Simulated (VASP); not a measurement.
A 59-atom supercell of SrTiO3 (cubic perovskite) holds Ti vacancy in charge state +2. It is relaxed twice: once without spin polarisation (no moment on any site), and once spin-polarised with the total moment held at 2 μB. Open-shell states of zero total moment and higher moments were not tried. All values below come from PBE GGA, VASP's PBE PAW potentials (set 64) (plane waves; VASP). Run with PREC = Normal, LREAL = Auto, ISYM = 0, NELECT = 378.0, EDIFF = 1E-5, 400 eV cut-off, 1×1×1 Γ-centred mesh, Gaussian smearing of 0.050 eV, potentials Sr_sv Ti O.

The cell is charged, with a uniform compensating background. The supercell is sampled at Γ alone, which is coarse: total energies, pressure and levels can be off, energies of defects by several tenths of an eV.

Question: Which spin state lies lower, and by how much?

Answer: The state with 2 μB lies lower, by 0.82 eV.

The cell is a supercell with a defect, built from SrTiO3 (cubic perovskite, the ideal cubic form; the compound distorts at low or room temperature).
